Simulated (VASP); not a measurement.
# V in VASP: notebook

Runs on V. Level: PBE. Tasks: single point.

All numbers are computed with VASP 6.6.1; they aren't measurements. Logs are shortened: lines on timing, memory, paths and dates and some standing lists are left out, and cuts for length are marked.

## Step 1: The cell of the first run

The cell holds a slab with vacuum, 1 atom: a = 2.546 Å, b = 2.546 Å, c = 14.000 Å, α = 90.00°, β = 90.00°, γ = 90.00°.

## Step 2: Single point, PBE, collinear spin, ferromagnetic start

The input, INCAR:

```
PREC = Accurate ; ENCUT = 520
EDIFF = 1E-6 ; ISMEAR = -1
SIGMA = 0.05 ; LREAL = F
LASPH = T ; NELM = 150
ALGO = Normal ; ISIF = 2
LWAVE = F ; LCHARG = T
ISPIN = 2 ; MAGMOM = 0.45
LORBIT = 11 ; LMAXMIX = 4
GGA = PE ; LELF = T
LVHAR = T ; NBANDS = 16
```

The input, KPOINTS:

```
regular mesh
0
Gamma
  23 23 1
```

The input, POSCAR:

```
V
1.0
    2.5460000000      0.0000000000      0.0000000000
    0.0000000000      2.5460000000      0.0000000000
    0.0000000000      0.0000000000     14.0000000000
V
1
Direct
    0.0000000000      0.0000000000      0.5000000000
```

Potentials or basis: VASP PAW PBE potentials, release 64 (V_sv).

Run with:

```sh
$ cat potpaw_PBE.64/V_sv/POTCAR > POTCAR
$ mpirun -np 1 vasp_std > vasp.out
```

OUTCAR:

```text
PREC = Accurate
   ENCUT = 520
   EDIFF = 1E-6
   ISMEAR = -1
   LREAL = F
   LASPH = T
   NELM = 150
   ISIF = 2
   ISPIN = 2
   LORBIT = 11
   GGA = PE

 ion  position               nearest neighbor table
   1  0.000  0.000  0.500-

  LATTYP: Found a simple tetragonal cell.
 ALAT       =     2.5460000000
 C/A-ratio  =     5.4988216811

  Lattice vectors:

 A1 = (   2.5460000000,   0.0000000000,   0.0000000000)
 A2 = (   0.0000000000,   2.5460000000,   0.0000000000)
 A3 = (   0.0000000000,   0.0000000000,  14.0000000000)

Analysis of symmetry for initial positions (statically):
=====================================================================
 Subroutine PRICEL returns:
 Original cell was already a primitive cell.

 Routine SETGRP: Setting up the symmetry group for a
 simple tetragonal supercell.

 Subroutine GETGRP returns: Found 16 space group operations
 (whereof 16 operations were pure point group operations)
 out of a pool of 16 trial point group operations.

The static configuration has the point symmetry D_4h.

Analysis of symmetry for dynamics (positions and initial velocities):
=====================================================================
 Subroutine PRICEL returns:
 Original cell was already a primitive cell.

 Routine SETGRP: Setting up the symmetry group for a
 simple tetragonal supercell.

 Subroutine GETGRP returns: Found 16 space group operations
 (whereof 16 operations were pure point group operations)
 out of a pool of 16 trial point group operations.

The dynamic configuration has the point symmetry D_4h.

Analysis of structural, dynamic, and magnetic symmetry:
=====================================================================
 Subroutine PRICEL returns:
 Original cell was already a primitive cell.

 Routine SETGRP: Setting up the symmetry group for a
 simple tetragonal supercell.

 Subroutine GETGRP returns: Found 16 space group operations
 (whereof 16 operations were pure point group operations)
 out of a pool of 16 trial point group operations.

The overall configuration has the point symmetry D_4h.

 Subroutine INISYM returns: Found 16 space group operations
 (whereof 16 operations are pure point group operations),
 and found     1 'primitive' translations

----------------------------------------------------------------------------------------

                                     Primitive cell

  volume of cell :      90.7496

  direct lattice vectors                    reciprocal lattice vectors
     2.546000000  0.000000000  0.000000000     0.392772977  0.000000000  0.000000000
     0.000000000  2.546000000  0.000000000     0.000000000  0.392772977  0.000000000
     0.000000000  0.000000000 14.000000000     0.000000000  0.000000000  0.071428571

  length of vectors
     2.546000000  2.546000000 14.000000000     0.392772977  0.392772977  0.071428571

  position of ions in fractional coordinates (direct lattice)
     0.000000000  0.000000000  0.500000000

  ion indices of the primitive-cell ions
   primitive index   ion index
                 1           1

----------------------------------------------------------------------------------------

 KPOINTS: regular mesh

Automatic generation of k-mesh.
 Grid dimensions read from file:
 generate k-points for:   23   23    1

 Generating k-lattice:

  Cartesian coordinates                     Fractional coordinates (reciprocal lattice)
     0.017077086  0.000000000  0.000000000     0.043478261  0.000000000  0.000000000
     0.000000000  0.017077086  0.000000000     0.000000000  0.043478261  0.000000000
     0.000000000  0.000000000  0.071428571     0.000000000  0.000000000  1.000000000

  Length of vectors
     0.017077086  0.017077086  0.071428571

  Shift w.r.t. Gamma in fractional coordinates (k-lattice)
     0.000000000  0.000000000  0.000000000

 Subroutine IBZKPT returns following result:
 ===========================================

 Found     78 irreducible k-points:

 Following reciprocal coordinates:
            Coordinates               Weight
  0.000000  0.000000  0.000000      1.000000
  0.043478  0.000000  0.000000      4.000000
  0.086957  0.000000  0.000000      4.000000
  0.130435  0.000000  0.000000      4.000000
  0.173913  0.000000  0.000000      4.000000
  0.217391  0.000000  0.000000      4.000000
[... 16 lines left out ...]
  0.478261  0.043478  0.000000      8.000000
  0.086957  0.086957  0.000000      4.000000
 [... further k-points ...]
   k-points           NKPTS =     78   k-points in BZ     NKDIM =     78   number of bands    NBANDS=     16
   number of dos      NEDOS =    301   number of ions     NIONS =      1
   total plane-waves  NPLWV =  43200
   dimension x,y,z NGX =    20 NGY =   20 NGZ =  108
   dimension x,y,z NGXF=    40 NGYF=   40 NGZF=  216
   ions per type =               1
   NGX,Y,Z   is equivalent  to a cutoff of  13.06, 13.06, 12.82 a.u.
   NGXF,Y,Z  is equivalent  to a cutoff of  26.12, 26.12, 25.65 a.u.
 SYSTEM =  unknown system
   PREC   = accura    normal or accurate (medium, high low for compatibility)
   ISTART =      0    job   : 0-new  1-cont  2-samecut
   ICHARG =      2    charge: 1-file 2-atom 10-const
   ISPIN  =      2    spin polarized calculation?
   LNONCOLLINEAR =      F non collinear calculations
   LSORBIT =      F    spin-orbit coupling
   LASPH  =      T    aspherical Exc in radial PAW
   ENCUT  =  520.0 eV  38.22 Ry    6.18 a.u.   4.73  4.73 26.03*2*pi/ulx,y,z
   NELM   =    150;   NELMIN=  2; NELMDL= -5     # of ELM steps
   EDIFF  = 0.1E-05   stopping-criterion for ELM
   LREAL  =      F    real-space projection
[... 7 lines left out ...]
   TEBEG  =    0.0;   TEEND  =   0.0 temperature during run
   PSTRESS=    0.0 pullay stress
   NELECT =      13.0000    total number of electrons
   NUPDOWN=      -1.0000    fix difference up-down
   EMIN   =  10.00;   EMAX   =-10.00  energy-range for DOS
   EFERMI =   0.00;   METHOD = LEGACY
   ISMEAR =    -1;   SIGMA  =   0.05  broadening in eV -4-tet -1-fermi 0-gaus
   EFERMI_NEDOS =   21; number of points for ismear=-14 and -15
   IALGO  =     38    algorithm
   IMIX   =      4    mixing-type and parameters
     AMIX     =   0.40;   BMIX     =  1.00
     AMIX_MAG =   1.60;   BMIX_MAG =  1.00
  volume/ion in A,a.u.               =      90.75       612.41
  Fermi-wavevector in a.u.,A,eV,Ry     =   0.856593  1.618725  9.983288  0.733751
  Thomas-Fermi vector in A             =   1.973518
   LORBIT       =     11    0 simple, 1 ext, 2 COOP (PROOUT), +10 PAW based schemes
   GGA     = PE    functional components
   LHFCALC =     F    Hartree Fock is set to
   AEXX    =    0.0000 exact exchange contribution
   IVDW    =     0    specifies the selected vdW correction
   LEPSILON=     F    determine dielectric tensor
   LRPA    =     F    only Hartree local field effects (RPA)
 spin polarized calculation
  energy-cutoff  :      520.00
  volume of cell :       90.75
 maximum number of plane-waves:      2463
 NGX is ok and might be reduce to    20
   NGX =  9   NGY =  9   NGZ = 53

 number of electron      12.9999995 magnetization      -0.0043139

 number of electron      12.9999995 magnetization       0.0009582

 Free energy of the ion-electron system (eV)
  ---------------------------------------------------
  ext. energy  EPLUGINS =         0.00000000
  ---------------------------------------------------
  free energy    TOTEN  =        -6.46688821 eV

  energy without entropy =       -6.44333355  energy(sigma->0) =       -6.45511088

 E-fermi :  -2.2165     XC(G=0):  -3.4426

 val. band max:       -2.2169499452   @ k =   0.4783   0.3913   0.0000
 cond. band min:      -2.2164037877   @ k =   0.4783   0.3913   0.0000
 fundamental gap:      0.0005461575
 Fermi energy:        -2.2165156144

 spin component 1

 k-point     1 :       0.0000    0.0000    0.0000
  band No.  band energies     occupation
      1     -66.3219      1.00000
      2     -40.3102      1.00000
      3     -39.6897      1.00000
      4     -39.6897      1.00000
      5      -6.3856      1.00000
      6      -3.8018      1.00000
[... 8 lines left out ...]
     15       6.3164      0.00000
     16       7.2418      0.00000

 k-point     2 :       0.0435    0.0000    0.0000
  band No.  band energies     occupation
      1     -66.3200      1.00000
      2     -40.3087      1.00000
      3     -39.7035      1.00000
      4     -39.6885      1.00000
      5      -6.3310      1.00000
      6      -3.7711      1.00000
[... 8 lines left out ...]
     15       6.3682      0.00000
     16       7.2783      0.00000

 k-point     3 :       0.0870    0.0000    0.0000
  band No.  band energies     occupation
      1     -66.3145      1.00000
      2     -40.3042      1.00000
      3     -39.7437      1.00000
      4     -39.6851      1.00000
      5      -6.1704      1.00000
      6      -3.6802      1.00000
[... 8 lines left out ...]
     15       6.5217      0.00000
     16       7.3876      0.00000

 k-point     4 :       0.1304    0.0000    0.0000
  band No.  band energies     occupation
      1     -66.3056      1.00000
      2     -40.2972      1.00000
      3     -39.8070      1.00000
      4     -39.6797      1.00000
      5      -5.9132      1.00000
      6      -3.5321      1.00000
[... 8 lines left out ...]
     15       6.7730      0.00000
     16       7.5692      0.00000
[... 324 lines left out ...]
 k-point    22 :       0.4348    0.0435    0.0000
  band No.  band energies     occupation
      1     -66.2208      1.00000
      2     -40.3771      1.00000
      3     -40.2297      1.00000
      4     -39.6421      1.00000
      5      -3.5083      1.00000
      6      -3.3760      1.00000
[... 8 lines left out ...]
     15       7.6533      0.00000
     16       7.7755      0.00000

 k-point    23 :       0.4783    0.0435    0.0000
  band No.  band energies     occupation
      1     -66.2170      1.00000
      2     -40.4027      1.00000
      3     -40.2266      1.00000
      4     -39.6398      1.00000
      5      -3.4299      1.00000
      6      -3.4196      1.00000
[... 8 lines left out ...]
     15       7.9787      0.00000
     16       8.4201      0.00000

 k-point    24 :       0.0870    0.0870    0.0000
  band No.  band energies     occupation
      1     -66.3070      1.00000
      2     -40.2983      1.00000
      3     -39.7417      1.00000
      4     -39.7361      1.00000
      5      -5.9551      1.00000
      6      -3.5571      1.00000
[... 8 lines left out ...]
     15       6.7267      0.00000
     16       7.5357      0.00000

 [... further k-points ...]

 spin component 2

 k-point     1 :       0.0000    0.0000    0.0000
  band No.  band energies     occupation
      1     -66.3213      1.00000
      2     -40.3095      1.00000
      3     -39.6891      1.00000
      4     -39.6891      1.00000
      5      -6.3851      1.00000
      6      -3.8011      1.00000
[... 8 lines left out ...]
     15       6.3327      0.00000
     16       7.2676      0.00000

 k-point     2 :       0.0435    0.0000    0.0000
  band No.  band energies     occupation
      1     -66.3194      1.00000
      2     -40.3080      1.00000
      3     -39.7029      1.00000
      4     -39.6880      1.00000
      5      -6.3305      1.00000
      6      -3.7704      1.00000
[... 8 lines left out ...]
     15       6.3844      0.00000
     16       7.3041      0.00000

 k-point     3 :       0.0870    0.0000    0.0000
  band No.  band energies     occupation
      1     -66.3138      1.00000
      2     -40.3035      1.00000
      3     -39.7431      1.00000
      4     -39.6845      1.00000
      5      -6.1699      1.00000
      6      -3.6795      1.00000
[... 8 lines left out ...]
     15       6.5379      0.00000
     16       7.4135      0.00000

 k-point     4 :       0.1304    0.0000    0.0000
  band No.  band energies     occupation
      1     -66.3050      1.00000
      2     -40.2965      1.00000
      3     -39.8064      1.00000
      4     -39.6791      1.00000
      5      -5.9128      1.00000
      6      -3.5314      1.00000
[... 8 lines left out ...]
     15       6.7892      0.00000
     16       7.5951      0.00000
[... 324 lines left out ...]
 k-point    22 :       0.4348    0.0435    0.0000
  band No.  band energies     occupation
      1     -66.2202      1.00000
      2     -40.3766      1.00000
      3     -40.2290      1.00000
      4     -39.6416      1.00000
      5      -3.5076      1.00000
      6      -3.3755      1.00000
[... 8 lines left out ...]
     15       7.6932      0.00000
     16       7.7824      0.00000

 k-point    23 :       0.4783    0.0435    0.0000
  band No.  band energies     occupation
      1     -66.2163      1.00000
      2     -40.4021      1.00000
      3     -40.2259      1.00000
      4     -39.6392      1.00000
      5      -3.4294      1.00000
      6      -3.4189      1.00000
[... 8 lines left out ...]
     15       8.0003      0.00000
     16       8.7209      0.00000

 k-point    24 :       0.0870    0.0870    0.0000
  band No.  band energies     occupation
      1     -66.3064      1.00000
      2     -40.2976      1.00000
      3     -39.7411      1.00000
      4     -39.7355      1.00000
      5      -5.9546      1.00000
      6      -3.5564      1.00000
[... 8 lines left out ...]
     15       6.7428      0.00000
     16       7.5617      0.00000

 [... further k-points ...]
[... 5 lines left out ...]
  --------------------------------------------------------------------------------------
  -------------------------------------------------------------------------------------
  Total       -3.1917687     -3.1917687     -0.0058367      0.0000000      0.0000000      0.0000000
  in kB      -56.3504200    -56.3504200     -0.1030467      0.0000000      0.0000000      0.0000000
  external PRESSURE =     -37.6012955 kB  Pullay stress =       0.0000000 kB

 VOLUME and BASIS-vectors are now :
 -----------------------------------------------------------------------------
  energy-cutoff  :      520.00
  volume of cell :       90.75
      direct lattice vectors                 reciprocal lattice vectors
     2.546000000  0.000000000  0.000000000     0.392772977  0.000000000  0.000000000
     0.000000000  2.546000000  0.000000000     0.000000000  0.392772977  0.000000000
     0.000000000  0.000000000 14.000000000     0.000000000  0.000000000  0.071428571

 POSITION                                       TOTAL-FORCE (eV/Angst)
 -----------------------------------------------------------------------------------
      0.00000      0.00000      7.00000         0.000000      0.000000      0.000000
 -----------------------------------------------------------------------------------
    total drift:                                0.000000      0.000000      0.000000

  FREE ENERGIE OF THE ION-ELECTRON SYSTEM (eV)
  ---------------------------------------------------
  free  energy   TOTEN  =        -6.4668882096 eV

  energy  without entropy=       -6.4433335450  energy(sigma->0) =       -6.45511088

 total charge

# of ion       s       p       d       tot
------------------------------------------
    1        2.302   6.074   3.059  11.436

 magnetization (x)

# of ion       s       p       d       tot
------------------------------------------
    1        0.000   0.000   0.001   0.001
```

Wall time 4.8 min (1 thread of Intel Xeon Platinum 8488C (Sapphire Rapids), shared host); peak memory 0.33 GiB.

What came out:

| Item | Value |
| --- | --- |
| Free energy | -6.4669 eV |
| Net moment | 0.00 μB per cell |
| Valence electrons inside the program's atomic spheres | V 11.44 |

Levels at points of the mesh, in eV from the Fermi level:
Spin up:
```tsv
k point	band 2	band 3	band 4	band 5	band 6	band 7	band 8	band 9	band 10	band 11
(0.00, 0.00, 0.00)	-38.09	-37.47	-37.47	-4.17	-1.59	-0.57	0.41	1.96	1.96	3.01
```
Spin down:
| k point | band 3 | band 4 | band 5 | band 6 | band 7 | band 8 | band 9 | band 10 |
| --- | --- | --- | --- | --- | --- | --- | --- | --- |
| (0.00, 0.00, 0.00) | -37.47 | -37.47 | -4.17 | -1.58 | -0.57 | 0.41 | 1.96 | 1.96 |

(Part 1 of 2 ends here.)
